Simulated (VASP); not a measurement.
Computed with PBEsol GGA, VASP's PBE PAW potentials (set 64) (plane waves; VASP 6.6.1).

The input files of a VASP run:

INCAR:
```
# general
SYSTEM =InAs
PREC   =Accurate
ENCUT  =400   # plane-wave cut-off (eV)
LREAL  =.FALSE.   # projection in real space or not
LASPH  =.TRUE.   # aspherical one-centre terms
ICHARG =11

# electronic loop
EDIFF  =1E-7
NELM   =100   # most electronic steps
ALGO   =Normal   # blocked Davidson
LMAXMIX=4

# smearing
ISMEAR =0   # Gaussian
SIGMA  =0.05

# functional
GGA    =PS   # PBEsol

# output
LWAVE  =.FALSE.
LCHARG =.FALSE.
LORBIT =11   # lm-projected
```

### KPOINTS
```
k-points along high-symmetry lines
15
Line-mode
Reciprocal
  0.000000   0.000000   0.000000 ! GAMMA
 -0.500000  -0.500000   0.000000 ! X

 -0.500000  -0.500000   0.000000 ! X
 -0.375000  -0.375000   0.250000 ! U

 -0.375000  -0.000000   0.375000 ! K
  0.000000   0.000000   0.000000 ! GAMMA

  0.000000   0.000000   0.000000 ! GAMMA
 -0.000000  -0.000000   0.500000 ! L

 -0.000000  -0.000000   0.500000 ! L
 -0.500000  -0.250000   0.250000 ! W

 -0.500000  -0.250000   0.250000 ! W
 -0.500000  -0.500000   0.000000 ! X
```

File POSCAR:
```
InAs
1.0
  0.0000000000   3.0450899932   3.0450899932
  3.0450899932   0.0000000000   3.0450899932
  3.0450899932   3.0450899932   0.0000000000
In As
1 1
direct
  0.0000000000   0.0000000000   0.0000000000
  0.2500000000   0.2500000000   0.2500000000
```

POTCAR, in this order: In_d As (PBE.64 set). Program: vasp_std. Read from the step before: CHGCAR.

Output of the run:

OSZICAR:
```
       N       E                     dE             d eps       ncg     rms          rms(c)
DAV:   1     0.103821926768E+03    0.10382E+03   -0.74418E+03  2355   0.123E+03
DAV:   2     0.104022962139E+00   -0.10372E+03   -0.10087E+03  2415   0.291E+02
DAV:   3    -0.705002046660E+01   -0.71540E+01   -0.70951E+01  3070   0.846E+01
DAV:   4    -0.722902500651E+01   -0.17900E+00   -0.17866E+00  2758   0.152E+01
DAV:   5    -0.723634105647E+01   -0.73160E-02   -0.73157E-02  3360   0.253E+00
DAV:   6    -0.723659789477E+01   -0.25684E-03   -0.25684E-03  3043   0.403E-01
DAV:   7    -0.723660352775E+01   -0.56330E-05   -0.56326E-05  3345   0.618E-02
DAV:   8    -0.723660362802E+01   -0.10027E-06   -0.10048E-06  2786   0.820E-03
DAV:   9    -0.723660362984E+01   -0.18226E-08   -0.15975E-08  1890   0.140E-03
   1 F= -.72366036E+01 E0= -.72350573E+01  d E =-.309270E-02
```

OUTCAR:
```
 val. band max:        4.1594212117   @ k =   0.0000   0.0000   0.0000

 cond. band min:       4.4284307663   @ k =   0.0000   0.0000   0.0357



 k-point     1 :       0.0000    0.0000    0.0000
  band No.  band energies     occupation
      1     -10.1293      2.00000
      2     -10.1293      2.00000
      3     -10.1293      2.00000
      4     -10.0100      2.00000
      5     -10.0100      2.00000
      6      -7.5945      2.00000
      7       3.7693      2.00000
      8       4.1594      1.45885
      9       4.1594      1.45885
     10       4.1594      1.45884
     11       8.0064      0.00000
     12       8.0064      0.00000
     13       8.0064      0.00000

 k-point     2 :      -0.0357   -0.0357    0.0000
  band No.  band energies     occupation
      1     -10.1321      2.00000
      2     -10.1284      2.00000
      3     -10.1284      2.00000
      4     -10.0104      2.00000
      5     -10.0098      2.00000
      6      -7.5771      2.00000
      7       3.4028      2.00000
      8       4.1082      1.96062
      9       4.1082      1.96062
     10       4.5266      0.00000
     11       7.9302      0.00000
     12       8.0762      0.00000
     13       8.0762      0.00000

 k-point     3 :      -0.0714   -0.0714    0.0000
  band No.  band energies     occupation
      1     -10.1401      2.00000
      2     -10.1257      2.00000
      3     -10.1257      2.00000
      4     -10.0114      2.00000
      5     -10.0090      2.00000
      6      -7.5253      2.00000
      7       2.8981      2.00000
      8       3.9661      2.00000
      9       3.9661      2.00000
     10       5.0308      0.00000
     11       7.7294      0.00000
     12       8.2739      0.00000
     13       8.2739      0.00000

 k-point     4 :      -0.1071   -0.1071    0.0000
  band No.  band energies     occupation
      1     -10.1526      2.00000
      2     -10.1213      2.00000
      3     -10.1213      2.00000
      4     -10.0132      2.00000
...
```

The density is held fixed in this step, so its total energy and stress have no physical meaning. Unless said otherwise, spin-orbit coupling is left out, though it shifts the bands of the heavy elements here.

The compound is InAs in the zinc blende structure. It was relaxed first. The two band edges printed at the top of the OUTCAR don't bound a real gap: the threefold level at Γ (4.1594 eV) is only partly filled, and valence and conduction bands touch there, so the gap is zero. PBEsol puts the single s-like level (3.7693 eV), which should be the conduction band's edge, below it. Real InAs is a semiconductor with a small gap.
